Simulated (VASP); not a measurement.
Level of theory: PBE GGA with D4 dispersion, VASP's PBE PAW potentials (set 64) (plane waves; VASP 6.6.1).

Input for VASP

### KPOINTS
```
kpoints
0
G
 9 9 5
```

**POSCAR**
```
MnAs
1
    1.7971916911    -3.1128268688     0.0000000000
    1.7971916911     3.1128268688     0.0000000000
    0.0000000000     0.0000000000     5.4320088387
Mn As
2 2
Direct
  0.0000000000   0.0000000000   0.5000000000
  0.0000000000   0.0000000000   0.0000000000
  0.3333330000   0.6666670000   0.2500000000
  0.6666670000   0.3333330000   0.7500000000
```

### INCAR
```
NSW  =  60
IVDW  =  13
LCHARG  =  .FALSE.
MAGMOM  =  2*3.6 2*0.0
LASPH  =  .TRUE.
SYSTEM  =  MnAs
NELM  =  100
ALGO  =  Normal
ISPIN  =  2   # spin-polarised
ISIF  =  3
LREAL  =  .FALSE.
ENCUT  =  520
SIGMA  =  0.1   # width (eV)
LORBIT  =  10
LWAVE  =  .FALSE.
EDIFF  =  1E-6
IBRION  =  2
ISMEAR  =  1
PREC  =  Accurate
LMAXMIX  =  4   # l cut-off of mixed one-centre charges
EDIFFG  =  -0.02   # ionic stop
GGA  =  PE
```

POTCAR, in this order: Mn_pv As (PBE.64 set). Program: vasp_std.

The resulting files:

OUTCAR:
```
 ion  position               nearest neighbor table
   1  0.000  0.000  0.500-   3 2.48   4 2.48   4 2.48   3 2.48   4 2.48   3 2.48   2 2.72   2 2.72
  LATTYP: Found a hexagonal cell.
 ALAT       =     3.5943829915
 C/A-ratio  =     1.5112493164
 Subroutine PRICEL returns:
 Original cell was already a primitive cell.
 Subroutine GETGRP returns: Found 24 space group operations
The static configuration has the point symmetry D_3d.
 The point group associated with its full space group is D_6h.
The dynamic configuration has the point symmetry D_3d.
The overall configuration has the point symmetry D_3d.
 Subroutine INISYM returns: Found 24 space group operations
 Subroutine IBZKPT returns following result:
 Found     36 irreducible k-points:

 Following reciprocal coordinates:
            Coordinates               Weight
  0.000000  0.000000  0.000000      1.000000
  0.111111  0.000000  0.000000      6.000000
  0.222222  0.000000  0.000000      6.000000
  0.333333  0.000000  0.000000      6.000000
  0.444444  0.000000  0.000000      6.000000
  0.111111  0.111111  0.000000      6.000000
  0.222222  0.111111  0.000000     12.000000
  0.333333  0.111111  0.000000     12.000000
  0.444444  0.111111  0.000000      6.000000
  0.222222  0.222222  0.000000      6.000000
  0.333333  0.222222  0.000000     12.000000
  0.333333  0.333333  0.000000      2.000000
  0.000000  0.000000  0.200000      2.000000
  0.111111  0.000000  0.200000     12.000000
  0.222222  0.000000  0.200000     12.000000
  0.333333  0.000000  0.200000     12.000000
  0.444444  0.000000  0.200000     12.000000
  0.111111  0.111111  0.200000     12.000000
  0.222222  0.111111  0.200000     24.000000
  0.333333  0.111111  0.200000     24.000000
  0.444444  0.111111  0.200000     12.000000
  0.222222  0.222222  0.200000     12.000000
...
```

OSZICAR:
```
       N       E                     dE             d eps       ncg     rms          rms(c)
DAV:   1     0.353115971861E+03    0.35312E+03   -0.19742E+04  3832   0.152E+03
DAV:   2    -0.946495079688E+01   -0.36258E+03   -0.34855E+03  3770   0.430E+02
DAV:   3    -0.301567486497E+02   -0.20692E+02   -0.20049E+02  4372   0.109E+02
DAV:   4    -0.306091229307E+02   -0.45237E+00   -0.44997E+00  4110   0.153E+01
DAV:   5    -0.306146268755E+02   -0.55039E-02   -0.55019E-02  4230   0.197E+00    0.193E+01
DAV:   6    -0.311414641540E+02   -0.52684E+00   -0.32007E+01  3954   0.602E+01    0.189E+01
DAV:   7    -0.282240695848E+02    0.29174E+01   -0.13480E+01  3888   0.418E+01    0.542E+00
DAV:   8    -0.282443061823E+02   -0.20237E-01   -0.81417E-01  3992   0.528E+00    0.273E+00
DAV:   9    -0.282323873854E+02    0.11919E-01   -0.99743E-02  4012   0.292E+00    0.111E+00
DAV:  10    -0.282352242017E+02   -0.28368E-02   -0.12597E-02  4046   0.861E-01    0.455E-01
DAV:  11    -0.282357551582E+02   -0.53096E-03   -0.21283E-03  4140   0.371E-01    0.142E-01
DAV:  12    -0.282357971770E+02   -0.42019E-04   -0.33504E-04  4298   0.179E-01    0.465E-02
DAV:  13    -0.282357924673E+02    0.47097E-05   -0.45614E-05  3976   0.440E-02    0.191E-02
DAV:  14    -0.282357926165E+02   -0.14916E-06   -0.52537E-06  3996   0.171E-02
   1 F= -.30001466E+02 E0= -.30001360E+02  d E =-.300015E+02  mag=     5.3974
       N       E                     dE             d eps       ncg     rms          rms(c)
DAV:   1    -0.282720848095E+02   -0.36292E-01   -0.30572E-01  3906   0.661E+00    0.162E+00
DAV:   2    -0.282787702253E+02   -0.66854E-02   -0.29549E-01  3932   0.643E+00    0.194E+00
DAV:   3    -0.282461108710E+02    0.32659E-01   -0.73288E-02  3916   0.331E+00    0.240E-01
DAV:   4    -0.282457195607E+02    0.39131E-03   -0.37522E-03  3906   0.366E-01    0.162E-01
DAV:   5    -0.282454402773E+02    0.27928E-03   -0.13055E-03  4092   0.280E-01    0.541E-02
DAV:   6    -0.282454374774E+02    0.27999E-05   -0.48176E-05  4024   0.481E-02    0.287E-02
DAV:   7    -0.282454422248E+02   -0.47474E-05   -0.14910E-05  3960   0.228E-02    0.130E-02
DAV:   8    -0.282454444494E+02   -0.22246E-05   -0.37039E-06  3952   0.119E-02    0.439E-03
DAV:   9    -0.282454453644E+02   -0.91499E-06   -0.25668E-07  2018   0.423E-03
   2 F= -.30002020E+02 E0= -.30002074E+02  d E =-.553588E-03  mag=     5.4452
```

**OUTCAR**
```
------------------------ aborting loop because EDIFF is reached ----------------------------------------
  Edisp (eV):   -1.75657
  FORCE on cell =-STRESS in cart. coord.  units (eV):
  Direction    XX          YY          ZZ          XY          YZ          ZX
  --------------------------------------------------------------------------------------
  Total       0.00558     0.00558    -0.06993     0.00000     0.00000     0.00000
  in kB       0.14618     0.14618    -1.83307     0.00000     0.00000     0.00000
  external pressure =       -0.51 kB  Pullay stress =        0.00 kB
  volume of cell :       61.12
      direct lattice vectors                 reciprocal lattice vectors
     1.801517442 -3.120319286 -0.000000000     0.277543802 -0.160240012 -0.000000000
     1.801517442  3.120319286  0.000000000     0.277543802  0.160240012  0.000000000
     0.000000000 -0.000000000  5.436612581     0.000000000 -0.000000000  0.183938065
 POSITION                                       TOTAL-FORCE (eV/Angst)
 -----------------------------------------------------------------------------------
      1.80152     -3.12032      2.71831         0.000000      0.000000      0.000000
      1.80152     -3.12032     -0.00000         0.000000      0.000000      0.000000
      1.80152      1.04011      1.35915        -0.000000     -0.000000      0.000000
      1.80152     -1.04011      4.07746        -0.000000      0.000000     -0.000000
 -----------------------------------------------------------------------------------
    total drift:                                0.000000     -0.000000      0.000000
  FREE ENERGIE OF THE ION-ELECTRON SYSTEM (eV)
  ---------------------------------------------------
  free  energy   TOTEN  =       -30.0020199039 eV

  energy  without entropy=      -30.0021821114  energy(sigma->0) =      -30.00207397

 total charge

# of ion       s       p       d       tot
------------------------------------------
    1        0.302   6.287   5.151  11.740
    2        0.302   6.287   5.151  11.740
    3        1.213   1.558   0.069   2.841
    4        1.213   1.558   0.069   2.841
--------------------------------------------------
tot          3.029  15.692  10.441  29.161

 magnetization (x)

# of ion       s       p       d       tot
------------------------------------------
    1        0.030   0.026   2.720   2.776
    2        0.030   0.026   2.720   2.776
    3       -0.001  -0.110   0.007  -0.104
    4       -0.001  -0.110   0.007  -0.104
--------------------------------------------------
tot          0.059  -0.169   5.454   5.344

 reached required accuracy - stopping structural energy minimisation
```
(Selected blocks of OUTCAR.)

File CONTCAR:
```
MnAs
   1.00000000000000
     1.8015174418458151   -3.1203192856151190   -0.0000000000000000
     1.8015174418458151    3.1203192856151190    0.0000000000000000
     0.0000000000000000   -0.0000000000000000    5.4366125810760177
  Mn              As
     2     2
Direct
     1.0000000000000000    0.0000000000000000    0.5000000000000000
     1.0000000000000000    0.0000000000000000    0.0000000000000000
     0.3333330000000032    0.6666669999999968    0.2500000000000000
     0.6666669999999968    0.3333330000000032    0.7500000000000000
```

File OUTCAR:
```
 val. band max:        7.8847647214   @ k =   0.1111   0.1111   0.0000

 cond. band min:       7.9052787599   @ k =   0.2222   0.0000   0.2000


 Fermi energy:         7.8966406661

 spin component 1

 k-point     1 :       0.0000    0.0000    0.0000
  band No.  band energies     occupation
      1     -41.7530      1.00000
      2     -41.7530      1.00000
      3     -41.7366      1.00000
      4     -41.7366      1.00000
      5     -41.5832      1.00000
      6     -41.4221      1.00000
      7      -5.9351      1.00000
      8      -2.8811      1.00000
      9       0.9730      1.00000
     10       3.5002      1.00000
     11       3.5002      1.00000
     12       4.3891      1.00000
     13       5.0084      1.00000
     14       5.0084      1.00000
     15       5.3198      1.00000
     16       5.3198      1.00000
     17       6.4205      1.00000
     18       6.4206      1.00000
     19       8.0212     -0.03539
     20       8.6215     -0.00000
     21       8.6216     -0.00000
     22       9.8308     -0.00000
     23      11.3768      0.00000
     24      11.3769      0.00000
     25      11.9333      0.00000
     26      14.3826      0.00000

 k-point     2 :       0.1111    0.0000    0.0000
  band No.  band energies     occupation
      1     -41.7543      1.00000
      2     -41.7534      1.00000
      3     -41.7378      1.00000
      4     -41.7369      1.00000
      5     -41.5829      1.00000
      6     -41.4219      1.00000
      7      -5.7689      1.00000
      8      -2.8606      1.00000
      9       1.1684      1.00000
     10       3.4542      1.00000
     11       3.5477      1.00000
     12       4.3412      1.00000
     13       4.8446      1.00000
     14       4.9271      1.00000
     15       5.1484      1.00000
     16       5.3865      1.00000
     17       6.3490      1.00000
     18       6.4146      1.00000
     19       7.8024      1.01810
     20       7.9784      0.00556
...
```

The moments were started parallel, and other spin orders were not tried in this run.

The compound is MnAs in the NiAs type structure. This run relaxes it. Symmetry was kept, so distortions that lower it aren't found. The start is the result of an earlier pass.
